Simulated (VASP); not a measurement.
# Driving VASP from ASE on GePd

Do ASE scripts that read GePd from different structure formats give one answer, and do several routes find one equilibrium volume? All runs use PBEsol. Left out of this account: 1 further run (self-consistent run: a reference on another mesh). The start is a cell from a database of measured crystal structures.

Calculated with VASP 6.6.1; PBEsol; plane waves and PAW (Ge_d, Pd).

**1. Starting point**

It takes space group Pnma (No. 62, orthorhombic). The conventional cell has a = 5.782 Å, b = 3.481 Å, c = 6.259 Å, α = 90.00°, β = 90.00°, γ = 90.00°. Nearest to Ge lie 5 Pd at 2.36 to 2.63 Å. Nearest to Pd lie 5 Ge at 2.36 to 2.63 Å. Farther neighbours are not listed.

As a file:

```
Ge Pd
1.0
     5.78200    0.00000    0.00000
     0.00000    3.48100    0.00000
     0.00000    0.00000    6.25900
Ge Pd
4 4
Cartesian
  4.6834 2.6107 3.5989
  1.0986 0.8702 2.6601
  3.9896 0.8702 0.4694
  1.7924 2.6107 5.7896
  5.7531 2.6107 1.0390
  0.0289 0.8702 5.2200
  2.9199 0.8702 4.1685
  2.8621 2.6107 2.0905
```

**2. Self-consistent run (PBEsol, through ASE)**

A single point through ASE, with the structure typed into the script.

run.py

```python
import numpy as np
from ase.calculators.vasp import Vasp
from ase import Atoms
from ase.dft.bandgap import bandgap

atoms = Atoms(['Ge', 'Ge', 'Ge', 'Ge', 'Pd', 'Pd', 'Pd', 'Pd'],
              cell=[[5.782, 0.0, 0.0], [0.0, 3.481, 0.0], [0.0, 0.0, 6.259]],
              scaled_positions=[[0.81, 0.75, 0.575], [0.19, 0.25, 0.425], [0.69, 0.25, 0.075], [0.31, 0.75, 0.925], [0.995, 0.75, 0.166], [0.005, 0.25, 0.834], [0.505, 0.25, 0.666], [0.495, 0.75, 0.334]],
              pbc=True)

calc = Vasp(
    xc='pbesol',
    pp='PBE',
    prec='Accurate',
    encut=410,
    ediff=1e-06,
    nelm=100,
    ismear=-1,
    sigma=0.05,
    lreal=False,
    algo='Normal',
    nbands=59,
    lasph=True,
    lorbit=11,
    lwave=False,
    lcharg=False,
    kpar=8,
    isif=2,
    pp_version='64',
    setups={'Ge': '_d', 'Pd': ''},
    kpts=(5, 9, 5),
    gamma=True,
    txt='vasp.out',
)
atoms.calc = calc

print("energy (eV):", round(atoms.get_potential_energy(), 6))
print("Fermi level (eV):", round(calc.get_fermi_level(), 4))
print("forces (eV/A):")
print(np.round(atoms.get_forces(), 4))
print("stress (GPa, Voigt, tension positive):", np.round(atoms.get_stress() * 160.21766, 3))
gap, p1, p2 = bandgap(calc, direct=False)
print("gap on the mesh (eV):", round(gap, 4))
```

PAW data sets: Ge_d and Pd (PBE family, release 64).

Run with:

```bash
$ export ASE_VASP_COMMAND="mpirun -np 8 vasp_std"
$ python run.py
```

Log:

```text
energy (eV): -46.964982
Fermi level (eV): 9.2083
forces (eV/A):
[[ 1.1202 -0.      0.4923]
 [-1.1202  0.     -0.4923]
 [-1.1202  0.      0.4923]
 [ 1.1202 -0.     -0.4923]
 [-0.2296  0.      2.2452]
 [ 0.2296  0.     -2.2452]
 [ 0.2296  0.      2.2452]
 [-0.2296  0.     -2.2452]]
stress (GPa, Voigt, tension positive): [-4.389 -2.1   -4.015 -0.    -0.     0.   ]
gap on the mesh (eV): 0.0
```

The job ended after 25 s (8 MPI ranks of Intel Xeon 6975P-C (Granite Rapids), shared host; peak memory 2.5 GiB).

The logs omit lines about the potential files and the build; timing stands in the text.

ASE turned this into the INCAR:

```
ENCUT = 410.000000
SIGMA = 0.050000
EDIFF = 1.00e-06
ALGO = Normal
GGA = PS
PREC = Accurate
ISIF = 2
ISMEAR = -1
KPAR = 8
LORBIT = 11
NBANDS = 59
NELM = 100
LASPH = .TRUE.
LCHARG = .FALSE.
LWAVE = .FALSE.
LREAL = .FALSE.
```

The KPOINTS that ASE wrote:

```
KPOINTS created by Atomic Simulation Environment
0
Gamma
5 9 5
0 0 0
```

vasp.out:

```text
[banner, memory and clock lines left out]
running    8 mpi-ranks, on    1 nodes
 distrk:  each k-point on    1 cores,    8 groups
 distr:  one band on    1 cores,    1 groups

 POSCAR found type information on POSCAR GePd
 POSCAR found :  2 types and       8 ions
|                                                                             |
|           W    W    AA    RRRRR   N    N  II  N    N   GGGG   !!!           |
|           W    W   A  A   R    R  NN   N  II  NN   N  G    G  !!!           |
|           W    W  A    A  R    R  N N  N  II  N N  N  G       !!!           |
|           W WW W  AAAAAA  RRRRR   N  N N  II  N  N N  G  GGG   !            |
|           WW  WW  A    A  R   R   N   NN  II  N   NN  G    G                |
|           W    W  A    A  R    R  N    N  II  N    N   GGGG   !!!           |
|                                                                             |
|     For optimal performance we recommend to set                             |
|       NCORE = 2 up to number-of-cores-per-socket                            |
|     NCORE specifies how many cores store one orbital (NPAR=cpu/NCORE).      |
|     This setting can greatly improve the performance of VASP for DFT.       |
|     The default, NCORE=1 might be grossly inefficient on modern             |
|     multi-core architectures or massively parallel machines. Do your        |
|     Unfortunately you need to use the default for GW and RPA                |
|     calculations (for HF NCORE is supported but not extensively tested      |
|     yet).                                                                   |
|                                                                             |

|                                                                             |
|               ----> ADVICE to this user running VASP <----                  |
|                                                                             |
|     You enforced a specific xc type in the INCAR file but a different       |
|     [... a line on the potential file left out ...]
|     I HOPE YOU KNOW WHAT YOU ARE DOING!                                     |
|                                                                             |

 LDA part: xc-table for (Slater+PW92), standard interpolation
 POSCAR, INCAR and KPOINTS ok, starting setup
 FFT: planning ... GRIDC
 FFT: planning ... GRID_SOFT
 FFT: planning ... GRID
 WAVECAR not read
 entering main loop
       N       E                     dE             d eps       ncg     rms          rms(c)
DAV:   1     0.107365348311E+04    0.10737E+04   -0.36131E+04  7063   0.368E+03
DAV:   2     0.149480937113E+03   -0.92417E+03   -0.88171E+03  5310   0.962E+02
DAV:   3    -0.351875317162E+02   -0.18467E+03   -0.17547E+03  5588   0.221E+02
DAV:   4    -0.483929079848E+02   -0.13205E+02   -0.12913E+02  6225   0.696E+01
DAV:   5    -0.487832817853E+02   -0.39037E+00   -0.38955E+00  5854   0.126E+01    0.186E+01
DAV:   6    -0.473632514186E+02    0.14200E+01   -0.73308E+00  6136   0.150E+01    0.816E+00
DAV:   7    -0.470535488716E+02    0.30970E+00   -0.11217E+00  5852   0.854E+00    0.484E+00
DAV:   8    -0.469778148990E+02    0.75734E-01   -0.24755E-01  6043   0.266E+00    0.747E-01
DAV:   9    -0.469726338676E+02    0.51810E-02   -0.27443E-02  6964   0.149E+00    0.331E-01
DAV:  10    -0.469718682010E+02    0.76567E-03   -0.52656E-03  6070   0.499E-01    0.899E-02
DAV:  11    -0.469719078878E+02   -0.39687E-04   -0.65900E-04  5759   0.175E-01    0.460E-02
DAV:  12    -0.469719179821E+02   -0.10094E-04   -0.47963E-05  6886   0.533E-02    0.112E-02
DAV:  13    -0.469719151221E+02    0.28600E-05   -0.57792E-06  5006   0.155E-02    0.378E-03
DAV:  14    -0.469719148523E+02    0.26974E-06   -0.87072E-07  3186   0.497E-03
   1 F= -.46971915E+02 E0= -.46964982E+02  d E =-.138647E-01
```

From OUTCAR (step 2):

```text
ion  position               nearest neighbor table
   1  0.810  0.750  0.575-   8 2.36   7 2.54   7 2.54   6 2.63   6 2.63   5 2.77
   2  0.190  0.250  0.425-   7 2.36   8 2.54   8 2.54   5 2.63   5 2.63   6 2.77
   3  0.690  0.250  0.075-   6 2.36   5 2.54   5 2.54   8 2.63   8 2.63   7 2.77
   4  0.310  0.750  0.925-   5 2.36   6 2.54   6 2.54   7 2.63   7 2.63   8 2.77
   5  0.995  0.750  0.166-   4 2.36   3 2.54   3 2.54   2 2.63   2 2.63   6 2.71   6 2.71   1 2.77
                             8 3.08   8 3.08
   6  0.005  0.250  0.834-   3 2.36   4 2.54   4 2.54   1 2.63   1 2.63   5 2.71   5 2.71   2 2.77
                             7 3.08   7 3.08
   7  0.505  0.250  0.666-   2 2.36   1 2.54   1 2.54   4 2.63   4 2.63   8 2.71   8 2.71   3 2.77
                             6 3.08   6 3.08
   8  0.495  0.750  0.334-   1 2.36   2 2.54   2 2.54   3 2.63   3 2.63   7 2.71   7 2.71   4 2.77
                             5 3.08   5 3.08

  LATTYP: Found a simple orthorhombic cell.
 ALAT       =     3.4810000000
 B/A-ratio  =     1.6610169492
 C/A-ratio  =     1.7980465384

 Subroutine GETGRP returns: Found  8 space group operations
 (whereof  2 operations were pure point group operations)

The static configuration has the point symmetry S_2 .
 The point group associated with its full space group is D_2h.

 Found     45 irreducible k-points:

   k-points           NKPTS =     45   k-points in BZ     NKDIM =     45   number of bands    NBANDS=     59

   dimension x,y,z NGX =    40 NGY =   24 NGZ =   42
   dimension x,y,z NGXF=    80 NGYF=   48 NGZF=   84

   ENCUT  =  410.0 eV  30.13 Ry    5.49 a.u.   9.55  5.75 10.33*2*pi/ulx,y,z

   NELECT =      96.0000    total number of electrons

 k-points in reciprocal lattice and weights: KPOINTS created by Atomic Simulation Env
   0.00000000  0.00000000  0.00000000       0.004
   0.20000000  0.00000000  0.00000000       0.009
   0.40000000  0.00000000  0.00000000       0.009
   0.00000000  0.11111111  0.00000000       0.009
   0.20000000  0.11111111  0.00000000       0.018
   0.40000000  0.11111111  0.00000000       0.018
   0.00000000  0.22222222  0.00000000       0.009
   0.20000000  0.22222222  0.00000000       0.018
   0.40000000  0.22222222  0.00000000       0.018
[...]
0.20000000  0.44444444  0.40000000       0.036
   0.40000000  0.44444444  0.40000000       0.036

 average (electrostatic) potential at core
       1 -70.0241       2 -70.0241       3 -70.0241       4 -70.0241       5 -72.0858
       6 -72.0858       7 -72.0858       8 -72.0858

 E-fermi :   9.2083

 k-point     1 :       0.0000    0.0000    0.0000
  band No.  band energies     occupation
    ...
     44       6.9129      2.00000
     45       7.0495      2.00000
     46       7.2586      2.00000
     47       8.2892      2.00000
     48       9.0811      1.85417
     49       9.2692      0.45653
     50       9.8683      0.00000
     51      12.9596      0.00000
     52      13.0574      0.00000
     53      13.0934      0.00000
    ...

 k-point     2 :       0.2000    0.0000    0.0000
  band No.  band energies     occupation
    ...
     43       6.8242      2.00000
     44       6.9200      2.00000
     45       6.9999      2.00000
     46       7.2609      2.00000
     47       7.8640      2.00000
     48       9.5371      0.00278
     49       9.7953      0.00002
     50      10.9077      0.00000
     51      12.2311      0.00000
     52      12.8610      0.00000
    ...

 k-point     3 :       0.4000    0.0000    0.0000
  band No.  band energies     occupation
    ...
     43       6.7590      2.00000
     44       6.9075      2.00000
     45       6.9217      2.00000
     46       6.9290      2.00000
     47       8.7572      1.99976
     48      10.4001      0.00000
     49      10.6536      0.00000
     50      11.0304      0.00000
     51      12.0303      0.00000
     52      12.1903      0.00000
    ...

  Total        3.4510213      1.6509763      3.1572101     -0.0000000      0.0000000      0.0000000
  in kB       43.8905633     20.9973436     40.1538330     -0.0000000      0.0000000      0.0000000
  external PRESSURE =      35.0139133 kB  Pullay stress =       0.0000000 kB

  energy-cutoff  :      410.00
  volume of cell :      125.98
      direct lattice vectors                 reciprocal lattice vectors
     5.782000000  0.000000000  0.000000000     0.172950536  0.000000000  0.000000000
     0.000000000  3.481000000  0.000000000     0.000000000  0.287273772  0.000000000
     0.000000000  0.000000000  6.259000000     0.000000000  0.000000000  0.159769931

 POSITION                                       TOTAL-FORCE (eV/Angst)
 -----------------------------------------------------------------------------------
      4.68342      2.61075      3.59893         1.120205     -0.000000      0.492309
      1.09858      0.87025      2.66007        -1.120205      0.000000     -0.492309
      3.98958      0.87025      0.46943        -1.120205      0.000000      0.492309
      1.79242      2.61075      5.78957         1.120205     -0.000000     -0.492309
      5.75309      2.61075      1.03899        -0.229644      0.000000      2.245177
      0.02891      0.87025      5.22001         0.229644      0.000000     -2.245177
      2.91991      0.87025      4.16849         0.229644      0.000000      2.245177
      2.86209      2.61075      2.09051        -0.229644      0.000000     -2.245177
 -----------------------------------------------------------------------------------
    total drift:                               -0.000000     -0.000000      0.000000

  FREE ENERGIE OF THE ION-ELECTRON SYSTEM (eV)
  ---------------------------------------------------
  free  energy   TOTEN  =       -46.9719148523 eV

  energy  without entropy=      -46.9580501401  energy(sigma->0) =      -46.96498250

 total charge
# of ion       s       p       d       tot
------------------------------------------
    1        1.157   1.106  10.074  12.338
    2        1.157   1.106  10.074  12.338
    3        1.157   1.106  10.074  12.338
    4        1.157   1.106  10.074  12.338
    5        0.492   0.611   8.607   9.709
    6        0.492   0.611   8.607   9.709
    7        0.492   0.611   8.607   9.709
    8        0.492   0.611   8.607   9.709
--------------------------------------------------
tot          6.594   6.869  74.725  88.188

[... 3 further parts left out ...]
```

The PAW data sets were made with PBE, which is usual practice but a small mismatch for other functionals. At this level the cell is under a pressure of 3.5 GPa, so at these settings it is away from equilibrium.

This step gave:

- SCF cycles: 14
- electrons: 96
- bands: 59
- irreducible k-points: 45
- symmetry operations: 8
- free energy (TOTEN): -46.97 eV
- energy at zero smearing: -46.96 eV
- Fermi energy: 9.208 eV
- pressure: 3.501 GPa
- metallic: yes

Force by atom:

```
atom  x (eV/Å)  y (eV/Å)  z (eV/Å)  size
 Ge1      1.12      0.00      0.49  1.22
 Ge2     -1.12      0.00     -0.49  1.22
 Ge3     -1.12      0.00      0.49  1.22
 Ge4      1.12      0.00     -0.49  1.22
 Pd5     -0.23      0.00      2.25  2.26
 Pd6      0.23      0.00     -2.25  2.26
 Pd7      0.23      0.00      2.25  2.26
 Pd8     -0.23      0.00     -2.25  2.26
```

The pressure is 3.50 GPa and the largest force 2.257 eV/Å, so the cell is not at a minimum at these settings.

[end of part 1 of 4]

[Lines on the potential files, build, host, timing and source positions are cut from VASP's logs without a mark.]

[Logs are printed without paths, hosts, clocks, repeated set-up lines and the standing remarks that a program may print on its own settings, such as how far it seeks lower states.]

[Hosts, paths, dates, database ids (printed as entryN), source tags and the programs' standing remarks are cut or masked in the printed files.]

[A measured line is paired with the nearest computed mode of its activity, which favours agreement.]

[In band tables of VASP the shares of atoms and orbitals are scaled to a sum of 1 inside the atoms' spheres.]
